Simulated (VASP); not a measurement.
# SiB (P2_1) in VASP: settings compared

The runs below take SiB through single point, relaxation of cell and atoms, with r2SCAN, PBE.

Program: VASP 6.6.1. These are calculated values, not measurements. Logs are shortened: lines on timing, memory, paths and dates and some standing lists are left out, and cuts for length are marked.

**1. Starting point**

The structure is monoclinic, space group P2_1 (No. 4). The conventional cell has a = 3.447 Å, b = 5.801 Å, c = 4.933 Å, α = 90.00°, β = 107.11°, γ = 90.00°. Si (site symmetry 1) is surrounded by 4 B at 1.98 to 2.07 Å. Around Si (site symmetry 1) lie 4 B at 2.06 to 2.23 Å. B (site symmetry 1) has 1 B at 1.96 Å and 4 Si at 1.98 to 2.13 Å as nearest neighbours. B (site symmetry 1) has 1 B at 1.96 Å and 4 Si at 2.06 to 2.23 Å as nearest neighbours.

The cell was built by a generator and needn't be a form met in nature.

**2. Single point, r2SCAN**

Input file INCAR:

```
SYSTEM = SiB
ALGO = Normal
EDIFF = 1E-6
ENCUT = 520
ISIF = 2
ISMEAR = 0
KPAR = 4
LASPH = .TRUE.
LCHARG = .FALSE.
LMIXTAU = .TRUE.
LREAL = .FALSE.
LWAVE = .FALSE.
METAGGA = R2SCAN
NBANDS = 24
NELM = 150
PREC = Accurate
SIGMA = 0.1
```

Input file KPOINTS:

```
k-points
0
G
  10 6 6
  0 0 0
```

Input file POSCAR:

```
SiB                                     
1.0
    3.4470914915      0.0000000000     -0.0026587805
    0.0000000000      5.8008494163      0.0000000000
   -1.4479290834      0.0000000000      4.7157540162
  Si              B             
     4     4
Direct
     0.6812906614644969    0.4627704127306723    0.4284835573574847
     0.2405461318930343    0.4987793093473838    0.9193109772598869
     0.3187093385355030    0.9627704127306722    0.5715164426425151
     0.7594538681069656    0.9987793093473839    0.0806890227401131
     0.7790289027988178    0.1271606155387013    0.4898160601827780
     0.1439077234926940    0.1439727023832545    0.8786795084122186
     0.2209710972011823    0.6271606155387013    0.5101839398172221
     0.8560922765073059    0.6439727023832545    0.1213204915877813
```

Potentials or basis: VASP PAW PBE potentials, release 64 (Si, B).

Command:

```bash
$ cat potpaw_PBE.64/Si/POTCAR potpaw_PBE.64/B/POTCAR > POTCAR
$ mpirun -np 4 vasp_std > vasp.out
```

OUTCAR:

```text
SYSTEM = SiB
   EDIFF = 1E-6
   ENCUT = 520
   ISIF = 2
   ISMEAR = 0
   LASPH = .TRUE.
   LREAL = .FALSE.
   METAGGA = R2SCAN
   NELM = 150
   PREC = Accurate

 ion  position               nearest neighbor table
   1  0.681  0.463  0.428-   5 1.98   7 1.99   7 2.02   8 2.07   2 2.53   2 2.62
   2  0.241  0.499  0.919-   8 2.06   6 2.09   7 2.13   8 2.23   1 2.53   1 2.62
   3  0.319  0.963  0.572-   7 1.98   5 1.99   5 2.02   6 2.07   4 2.53   4 2.62
   4  0.759  0.999  0.081-   6 2.06   8 2.09   5 2.13   6 2.23   3 2.53   3 2.62
   5  0.779  0.127  0.490-   6 1.96   1 1.98   3 1.99   3 2.02   4 2.13
   6  0.144  0.144  0.879-   5 1.96   4 2.06   3 2.07   2 2.09   4 2.23
   7  0.221  0.627  0.510-   8 1.96   3 1.98   1 1.99   1 2.02   2 2.13
   8  0.856  0.644  0.121-   7 1.96   2 2.06   1 2.07   4 2.09   2 2.23

  LATTYP: Found a simple monoclinic cell.
 ALAT       =     3.4470925169
 B/A-ratio  =     1.6828238256
 C/A-ratio  =     1.4310712585
 COS(beta)  =    -0.2942541373

  Lattice vectors:

 A1 = (   3.4470914915,   0.0000000000,  -0.0026587805)
 A2 = (   0.0000000000,   5.8008494163,   0.0000000000)
 A3 = (  -1.4479290834,   0.0000000000,   4.7157540162)

Analysis of symmetry for initial positions (statically):
=====================================================================
 Subroutine PRICEL returns:
 Original cell was already a primitive cell.

 Routine SETGRP: Setting up the symmetry group for a
 simple monoclinic supercell.

 Subroutine GETGRP returns: Found  2 space group operations
 (whereof  1 operations were pure point group operations)
 out of a pool of  4 trial point group operations.

The static configuration has the point symmetry C_1 .
 The point group associated with its full space group is C_2 .

Analysis of symmetry for dynamics (positions and initial velocities):
=====================================================================
 Subroutine PRICEL returns:
 Original cell was already a primitive cell.

 Routine SETGRP: Setting up the symmetry group for a
 simple monoclinic supercell.

 Subroutine GETGRP returns: Found  2 space group operations
 (whereof  1 operations were pure point group operations)
 out of a pool of  4 trial point group operations.

The dynamic configuration has the point symmetry C_1 .
 The point group associated with its full space group is C_2 .

 Subroutine INISYM returns: Found  2 space group operations
 (whereof  1 operations are pure point group operations),
 and found     1 'primitive' translations

----------------------------------------------------------------------------------------

                                     Primitive cell

  volume of cell :      94.2742

  direct lattice vectors                    reciprocal lattice vectors
     3.447091492  0.000000000 -0.002658781     0.290168359  0.000000000  0.089093537
     0.000000000  5.800849416  0.000000000     0.000000000  0.172388547  0.000000000
    -1.447929083  0.000000000  4.715754016     0.000163599  0.000000000  0.212105398

  length of vectors
     3.447092517  5.800849416  4.933035026     0.303538028  0.172388547  0.212105461

  position of ions in fractional coordinates (direct lattice)
     0.681290661  0.462770413  0.428483557
     0.240546132  0.498779309  0.919310977
     0.318709339  0.962770413  0.571516443
     0.759453868  0.998779309  0.080689023
     0.779028903  0.127160616  0.489816060
     0.143907723  0.143972702  0.878679508
     0.220971097  0.627160616  0.510183940
     0.856092277  0.643972702  0.121320492

  ion indices of the primitive-cell ions
   primitive index   ion index
                 1           1
                 2           2
                 3           3
                 4           4
                 5           5
                 6           6
                 7           7
                 8           8

----------------------------------------------------------------------------------------

 KPOINTS: k-points

Automatic generation of k-mesh.
 Grid dimensions read from file:
 generate k-points for:   10    6    6

 Generating k-lattice:

  Cartesian coordinates                     Fractional coordinates (reciprocal lattice)
     0.029016836  0.000000000  0.008909354     0.100000000  0.000000000  0.000000000
     0.000000000  0.028731424  0.000000000     0.000000000  0.166666667  0.000000000
     0.000027267  0.000000000  0.035350900     0.000000000  0.000000000  0.166666667

  Length of vectors
     0.030353803  0.028731424  0.035350910

  Shift w.r.t. Gamma in fractional coordinates (k-lattice)
     0.000000000  0.000000000  0.000000000

 Subroutine IBZKPT returns following result:
 ===========================================

 Found    128 irreducible k-points:

 Following reciprocal coordinates:
            Coordinates               Weight
  0.000000  0.000000  0.000000      1.000000
  0.100000  0.000000 -0.000000      2.000000
  0.200000  0.000000 -0.000000      2.000000
  0.300000  0.000000  0.000000      2.000000
  0.400000  0.000000  0.000000      2.000000
  0.500000  0.000000  0.000000      1.000000
[... 16 lines left out ...]
  0.400000  0.500000  0.000000      2.000000
  0.500000  0.500000  0.000000      1.000000
 [... further k-points ...]
   k-points           NKPTS =    128   k-points in BZ     NKDIM =    128   number of bands    NBANDS=     24
   number of dos      NEDOS =    301   number of ions     NIONS =      8
   total plane-waves  NPLWV =  53760
   dimension x,y,z NGX =    28 NGY =   48 NGZ =   40
   dimension x,y,z NGXF=    56 NGYF=   96 NGZF=   80
   ions per type =               4   4
   NGX,Y,Z   is equivalent  to a cutoff of  13.50, 13.76, 13.48 a.u.
   NGXF,Y,Z  is equivalent  to a cutoff of  27.01, 27.51, 26.96 a.u.
 SYSTEM =  SiB
   PREC   = accura    normal or accurate (medium, high low for compatibility)
   ISTART =      0    job   : 0-new  1-cont  2-samecut
   ICHARG =      2    charge: 1-file 2-atom 10-const
   ISPIN  =      1    spin polarized calculation?
   LNONCOLLINEAR =      F non collinear calculations
   LSORBIT =      F    spin-orbit coupling
   LASPH  =      T    aspherical Exc in radial PAW
   ENCUT  =  520.0 eV  38.22 Ry    6.18 a.u.   6.41 10.79  9.17*2*pi/ulx,y,z
   NELM   =    150;   NELMIN=  2; NELMDL= -5     # of ELM steps
   EDIFF  = 0.1E-05   stopping-criterion for ELM
   LREAL  =      F    real-space projection
   EDIFFG = 0.1E-04   stopping-criterion for IOM
   NSW    =      0    number of steps for IOM
   IBRION =     -1    ionic relax: 0-MD 1-quasi-New 2-CG
   NFREE  =      0    steps in history (QN), initial steepest desc. (CG)
   ISIF   =      2    stress and relaxation
   ISYM   =      2    0-nonsym 1-usesym 2-fastsym
   POTIM  = 0.5000    time-step for ionic-motion
   TEBEG  =    0.0;   TEEND  =   0.0 temperature during run
   PSTRESS=    0.0 pullay stress
   NELECT =      28.0000    total number of electrons
   NUPDOWN=      -1.0000    fix difference up-down
   EMIN   =  10.00;   EMAX   =-10.00  energy-range for DOS
   EFERMI =   0.00;   METHOD = LEGACY
   ISMEAR =     0;   SIGMA  =   0.10  broadening in eV -4-tet -1-fermi 0-gaus
   EFERMI_NEDOS =   21; number of points for ismear=-14 and -15
   IALGO  =     38    algorithm
   IMIX   =      4    mixing-type and parameters
     AMIX     =   0.40;   BMIX     =  1.00
     AMIX_MAG =   1.60;   BMIX_MAG =  1.00
  volume/ion in A,a.u.               =      11.78        79.52
  Fermi-wavevector in a.u.,A,eV,Ry     =   1.092270  2.064091 16.232477  1.193053
  Thomas-Fermi vector in A             =   2.228532
   LORBIT       =      0    0 simple, 1 ext, 2 COOP (PROOUT), +10 PAW based schemes
   METAGGA = R2SCAN    functional components
   LHFCALC =     F    Hartree Fock is set to
   AEXX    =    0.0000 exact exchange contribution
   IVDW    =     0    specifies the selected vdW correction
   LEPSILON=     F    determine dielectric tensor
   LRPA    =     F    only Hartree local field effects (RPA)
 non-spin polarized calculation
 Gauss-broadening in eV      SIGMA  =   0.10
  energy-cutoff  :      520.00
  volume of cell :       94.27
 maximum number of plane-waves:      2561
 NGX is ok and might be reduce to    28
   NGX = 13   NGY = 21   NGZ = 19

 number of electron      28.0000000 magnetization

 Free energy of the ion-electron system (eV)
  ---------------------------------------------------
  ext. energy  EPLUGINS =         0.00000000
  ---------------------------------------------------
  free energy    TOTEN  =       -62.33878675 eV

  energy without entropy =      -62.33707895  energy(sigma->0) =      -62.33793285

 E-fermi :   7.3320     XC(G=0): -11.3994

 val. band max:        7.3188856394   @ k =   0.2000   0.0000   0.3333
 cond. band min:       7.3647020470   @ k =   0.5000   0.1667   0.0000
 fundamental gap:      0.0458164076
 Fermi energy:         7.3320318990

 k-point     1 :       0.0000    0.0000    0.0000
  band No.  band energies     occupation
      1      -7.3098      2.00000
      2      -4.4314      2.00000
      3      -1.9264      2.00000
      4      -1.1622      2.00000
      5      -0.5003      2.00000
      6       1.7770      2.00000
[... 16 lines left out ...]
     23      14.7771      0.00000
     24      15.1316      0.00000

 k-point     2 :       0.1000    0.0000   -0.0000
  band No.  band energies     occupation
      1      -7.1840      2.00000
      2      -4.3113      2.00000
      3      -1.8725      2.00000
      4      -1.2765      2.00000
      5      -0.1590      2.00000
      6       1.3976      2.00000
[... 16 lines left out ...]
     23      13.7390      0.00000
     24      15.2309      0.00000
[... 565 lines left out ...]
     23      15.4526      0.00000
     24      15.4526      0.00000

 k-point    24 :       0.5000    0.5000    0.0000
  band No.  band energies     occupation
      1      -3.7089      2.00000
      2      -3.7089      2.00000
      3      -2.9195      2.00000
      4      -2.9195      2.00000
      5       0.3650      2.00000
      6       0.3650      2.00000
[... 16 lines left out ...]
     23      15.2740      0.00000
     24      15.2740      0.00000

 [... further k-points ...]

------------------------ aborting loop because EDIFF is reached ----------------------------------------

  FORCE on cell =-STRESS in cart. coord.  units (eV):
  Direction    XX          YY          ZZ          XY          YZ          ZX
  --------------------------------------------------------------------------------------
  -------------------------------------------------------------------------------------
  Total       -0.8108326     -0.8654634     -0.5446276      0.0000000      0.0000000      0.0860605
  in kB      -13.7799968    -14.7084401     -9.2558770      0.0000000      0.0000000      1.4625865
  external PRESSURE =     -12.5814380 kB  Pullay stress =       0.0000000 kB

 VOLUME and BASIS-vectors are now :
 -----------------------------------------------------------------------------
  energy-cutoff  :      520.00
  volume of cell :       94.27
      direct lattice vectors                 reciprocal lattice vectors
     3.447091492  0.000000000 -0.002658781     0.290168359  0.000000000  0.089093537
     0.000000000  5.800849416  0.000000000     0.000000000  0.172388547  0.000000000
    -1.447929083  0.000000000  4.715754016     0.000163599  0.000000000  0.212105398

 POSITION                                       TOTAL-FORCE (eV/Angst)
 -----------------------------------------------------------------------------------
      1.72806      2.68446      2.01881         0.062917      0.051696     -0.037521
     -0.50191      2.89334      4.33460        -0.048936     -0.032395      0.026156
      0.27110      5.58489      2.69428        -0.062917      0.051696      0.037521
      2.50107      5.79377      0.37849         0.048936     -0.032395     -0.026156
      1.97616      0.73764      2.30778        -0.039631     -0.012963     -0.104231
     -0.77620      0.83516      4.14325         0.004114     -0.006339      0.052365
      0.02300      3.63806      2.40531         0.039631     -0.012963      0.104231
      2.77536      3.73559      0.56984        -0.004114     -0.006339     -0.052365
 -----------------------------------------------------------------------------------
    total drift:                               -0.000000     -0.000490     -0.000000

  FREE ENERGIE OF THE ION-ELECTRON SYSTEM (eV)
  ---------------------------------------------------
  free  energy   TOTEN  =       -62.3387867515 eV

  energy  without entropy=      -62.3370789509  energy(sigma->0) =      -62.33793285
```

Run time: 7.4 min. Hardware: 4 MPI ranks of Intel Xeon Platinum 8375C at 2.90GHz (Ice Lake), shared host; peak memory 0.37 GiB.

Results:

| Property | Result |
| --- | --- |
| Free energy | -62.3388 eV |
| Pressure | -1.3 GPa |
| Largest force | 0.112 eV/Å |
| Band gap on the k mesh | none (metal or under the smearing width) |

Forces in eV/Å, atoms in the order of the input:
```
Si   0.063  0.052 -0.038
Si  -0.049 -0.032  0.026
Si  -0.063  0.052  0.038
Si   0.049 -0.032 -0.026
B   -0.040 -0.013 -0.104
B    0.004 -0.006  0.052
B    0.040 -0.013  0.104
B   -0.004 -0.006 -0.052
```

Stress tensor (GPa, compression positive):
```
-1.38  0.00  0.15
 0.00 -1.47  0.00
 0.15  0.00 -0.93
```

Levels at points of the mesh, in eV from the Fermi level:
| k point | band 12 | band 13 | band 14 | band 15 | band 16 | band 17 |
| --- | --- | --- | --- | --- | --- | --- |
| (0.00, 0.00, 0.00) | -1.54 | -0.93 | -0.81 | 1.89 | 2.18 | 2.65 |
| (0.50, 0.00, 0.00) | -2.88 | -2.45 | -1.97 | 0.21 | 0.94 | 3.32 |
| (0.00, 0.50, 0.00) | -1.87 | -1.11 | -1.11 | 2.08 | 2.08 | 2.87 |
| (0.50, 0.50, 0.00) | -2.74 | -1.83 | -1.83 | -0.09 | -0.09 | 3.06 |
| (0.00, 0.00, 0.50) | -0.89 | -0.44 | -0.02 | 0.91 | 2.69 | 2.71 |
| (0.50, 0.00, 0.50) | -3.29 | -1.45 | -0.68 | 1.64 | 2.71 | 3.81 |
| (0.00, 0.50, 0.50) | -1.52 | -1.21 | -1.21 | 1.36 | 1.36 | 3.53 |
| (0.50, 0.50, 0.50) | -1.99 | -1.19 | -1.19 | 1.25 | 1.25 | 2.52 |

Caveat: the PAW data sets were made with another functional, which shifts forces and pressure a little.

**3. Relaxation of cell and atoms, PBE**

Input file INCAR:

```
PREC = Accurate ; ENCUT = 520
EDIFF = 1E-6 ; ISMEAR = 0
SIGMA = 0.1 ; LREAL = F
LASPH = T ; NELM = 120
ALGO = Normal ; ISIF = 3
LWAVE = F ; LCHARG = F
GGA = PE ; IBRION = 2
NSW = 90 ; EDIFFG = -0.01
KPAR = 4
```

Input file KPOINTS:

```
Automatic mesh
0
Gamma
  8 5 5
```

Input file POSCAR:

```
SiB
1.0
    3.4452917300      0.0000000000      0.0000000000
    0.0000000000      5.8001589500      0.0000000000
   -1.4435362000      0.0000000000      4.7160832400
Si B
4 4
Direct
    0.6806080900      0.4631035900      0.4289739500
    0.2406674700      0.4987156900      0.9191751500
    0.3193919100      0.9631035900      0.5710260500
    0.7593325300      0.9987156900      0.0808248500
    0.7803424800      0.1274174300      0.4899118900
    0.1447468300      0.1434463300      0.8786704900
    0.2196575200      0.6274174300      0.5100881100
    0.8552531700      0.6434463300      0.1213295100
```

Potentials or basis: VASP PAW PBE potentials, release 64 (Si, B).

Command:

```bash
$ cat potpaw_PBE.64/Si/POTCAR potpaw_PBE.64/B/POTCAR > POTCAR
$ mpirun -np 4 vasp_std > vasp.out
```

Wall time 44 s (4 MPI ranks of Intel Xeon Platinum 8488C (Sapphire Rapids), shared host); peak memory 0.28 GiB.

Results (log left out):

| Quantity | Value |
| --- | --- |
| Free energy | -46.5371 eV |
| Relaxed volume | 11.78 Å³/atom |
| Relaxed cell | a = 3.447 Å, b = 5.801 Å, c = 4.932 Å, α = 90.00°, β = 107.07°, γ = 90.00° |
| Space group after relaxing (to 0.05 Å) | P2_1 (No. 4) |
| Energy gained by relaxing | 0.0 meV/atom |
| Ionic steps | 6 |
| Pressure after relaxing | 0.0 GPa |
| Largest force after relaxing | 0.010 eV/Å |
| Band gap on the k mesh | none (metal or under the smearing width) |

Forces on the atoms (eV/Å):
```
Si   0.005 -0.005 -0.001
Si   0.003  0.006 -0.006
Si  -0.005 -0.005  0.001
Si  -0.003  0.006  0.006
B   -0.006 -0.001  0.002
B    0.000  0.000  0.003
B    0.006 -0.001 -0.002
B    0.000  0.000 -0.003
```

The path:
| step | energy change (eV) | largest force (eV/Å) | pressure (GPa) | volume (Å³) |
| --- | --- | --- | --- | --- |
| 1 | 0.0000 | 0.0333 | 0.04 | 94.24 |
| 2 | -0.0001 | 0.0276 | -0.02 | 94.28 |
| 3 | -0.0001 | 0.0219 | -0.01 | 94.28 |
| 4 | -0.0002 | 0.0155 | -0.01 | 94.28 |
| 5 | -0.0002 | 0.0172 | -0.01 | 94.28 |
| 6 | -0.0002 | 0.0096 | 0.01 | 94.27 |

Final structure:
```
Si B
1.0
     3.44676    0.00000   -0.00117
     0.00000    5.80100    0.00000
    -1.44576    0.00000    4.71519
Si B
4 4
Cartesian
  1.7272 2.6854 2.0211
  -0.5000 2.8925 4.3346
  0.2738 5.5859 2.6929
  2.5010 5.7930 0.3794
  1.9794 0.7387 2.3108
  -0.7720 0.8341 4.1446
  0.0216 3.6392 2.4032
  2.7730 3.7346 0.5694
```

Levels at points of the mesh, in eV from the Fermi level:
```
           k point  band 11  band 12  band 13  band 14  band 15  band 16  band 17  band 18
(0.00, 0.00, 0.00)    -1.61    -1.45    -0.85    -0.77     1.73     1.99     2.46     2.89
(0.50, 0.00, 0.00)    -2.85    -2.69    -2.32    -1.87     0.12     0.83     3.09     3.10
```

[end of part 1 of 2]
